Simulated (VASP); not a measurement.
OSZICAR of a VASP run on Ag:

**OSZICAR**
```
       N       E                     dE             d eps       ncg     rms          rms(c)
DAV:   1    -0.242257441288E+02   -0.24226E+02   -0.50910E-04 15913   0.268E-01    0.331E-02
DAV:   2    -0.242261543287E+02   -0.41020E-03   -0.56310E-03 18010   0.878E-01    0.846E-02
DAV:   3    -0.242256603254E+02    0.49400E-03   -0.27817E-03 18880   0.617E-01    0.293E-03
DAV:   4    -0.242256609658E+02   -0.64040E-06   -0.70793E-06 13083   0.123E-02
   1 F= -.24225661E+02 E0= -.24225453E+02  d E =-.622472E-03
```

Problem. Which electronic solver shows in the log?

Solution. It is blocked Davidson (ALGO = Normal, or the opening steps of other solvers). The INCAR had ALGO = Normal.

Problem. Can the final energy be trusted as converged?

Solution. The run converged. It stopped with EDIFF = 1E-6, NELM = 100 (PBE GGA, plane waves, VASP's PBE PAW potentials (set 64)).

The cell is a supercell of 9 atoms, built from Ag (fcc) with its (111) planes slid along <112> at one fault and the atoms left unrelaxed, so its energy is not that of perfect fcc Ag.
